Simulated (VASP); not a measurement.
Level of theory: vdW-DF2, VASP's PBE PAW potentials (set 64) (plane waves; VASP).

VASP ran on this input.

INCAR:
```
AGGAC=0.0
ALGO=Normal
EDIFF=1E-6
EDIFFG=-0.01
ENCUT=520
GGA=ML
IBRION=2
ISIF=3
ISMEAR=1
LASPH=.True.
LCHARG=.False.
LMAXMIX=4
LREAL=.False.
LUSE_VDW=.True.
LWAVE=.False.
NELM=100
NSW=60
PREC=Accurate
SIGMA=0.1
SYSTEM=VN
ZAB_VDW=-1.8867
```

File POSCAR:
```
VN
1.0
  0.0000000000   2.1019274046   2.1019274046
  2.1019274046   0.0000000000   2.1019274046
  2.1019274046   2.1019274046   0.0000000000
V N
1 1
Direct
  0.0000000000   0.0000000000   0.0000000000
  0.5000000000   0.5000000000   0.5000000000
```

File KPOINTS:
```
Automatic mesh
0
Gamma
13 13 13
0 0 0
```

POTCAR, in this order: V_sv N (PBE.64 set). Program: vasp_std.

Output of the run:

**OSZICAR**
```
       N       E                     dE             d eps       ncg     rms          rms(c)
DAV:   1     0.152904408117E+03    0.15290E+03   -0.10154E+04  2184   0.156E+03
DAV:   2    -0.115046301776E+02   -0.16441E+03   -0.15918E+03  2389   0.422E+02
DAV:   3    -0.196567950630E+02   -0.81522E+01   -0.80535E+01  2404   0.956E+01
DAV:   4    -0.197852256315E+02   -0.12843E+00   -0.12778E+00  2544   0.113E+01
DAV:   5    -0.197868211774E+02   -0.15955E-02   -0.15952E-02  2384   0.115E+00    0.257E+01
DAV:   6    -0.154558953962E+02    0.43309E+01   -0.38742E+01  2635   0.737E+01    0.124E+01
DAV:   7    -0.139193095587E+02    0.15366E+01   -0.13914E+01  2471   0.445E+01    0.905E+00
DAV:   8    -0.137335436265E+02    0.18577E+00   -0.54431E-01  2259   0.987E+00    0.427E+00
DAV:   9    -0.137191051266E+02    0.14438E-01   -0.21241E-01  2789   0.552E+00    0.982E-01
DAV:  10    -0.137067192482E+02    0.12386E-01   -0.41648E-02  2340   0.291E+00    0.210E-01
DAV:  11    -0.137076494371E+02   -0.93019E-03   -0.20355E-03  2314   0.538E-01    0.299E-01
DAV:  12    -0.137071694107E+02    0.48003E-03   -0.40654E-03  2464   0.927E-01    0.112E-01
DAV:  13    -0.137070204406E+02    0.14897E-03   -0.44605E-04  2339   0.301E-01    0.183E-02
DAV:  14    -0.137070239912E+02   -0.35506E-05   -0.26225E-05  2184   0.512E-02    0.541E-03
DAV:  15    -0.137070253255E+02   -0.13343E-05   -0.70800E-06  2294   0.321E-02    0.611E-03
DAV:  16    -0.137070246623E+02    0.66316E-06   -0.14106E-06  1422   0.180E-02
   1 F= -.13707025E+02 E0= -.13707352E+02  d E =-.137070E+02
```

**OUTCAR**
```
------------------------ aborting loop because EDIFF is reached ----------------------------------------
  FORCE on cell =-STRESS in cart. coord.  units (eV):
  Direction    XX          YY          ZZ          XY          YZ          ZX
  --------------------------------------------------------------------------------------
  Total       -0.0026071     -0.0026071     -0.0026071      0.0000000      0.0000000      0.0000000
  in kB       -0.2248982     -0.2248982     -0.2248982      0.0000000      0.0000000      0.0000000
  external PRESSURE =      -0.2248982 kB  Pullay stress =       0.0000000 kB
  volume of cell :       18.57
      direct lattice vectors                 reciprocal lattice vectors
     0.000000000  2.101927405  2.101927405    -0.237876912  0.237876912  0.237876912
     2.101927405  0.000000000  2.101927405     0.237876912 -0.237876912  0.237876912
     2.101927405  2.101927405  0.000000000     0.237876912  0.237876912 -0.237876912
  FREE ENERGIE OF THE ION-ELECTRON SYSTEM (eV)
  ---------------------------------------------------
  free  energy   TOTEN  =       -13.7070246623 eV

  energy  without entropy=      -13.7080060443  energy(sigma->0) =      -13.70735179

 reached required accuracy - stopping structural energy minimisation
```
(Selected blocks of OUTCAR.)

The compound is VN in the rock salt structure, which distorts at low temperature. It was relaxed first. The start is the result of an earlier pass. The run is not spin-polarised, so no magnetic state was tried. VASP warned that the highest band is occupied, so more bands are needed.
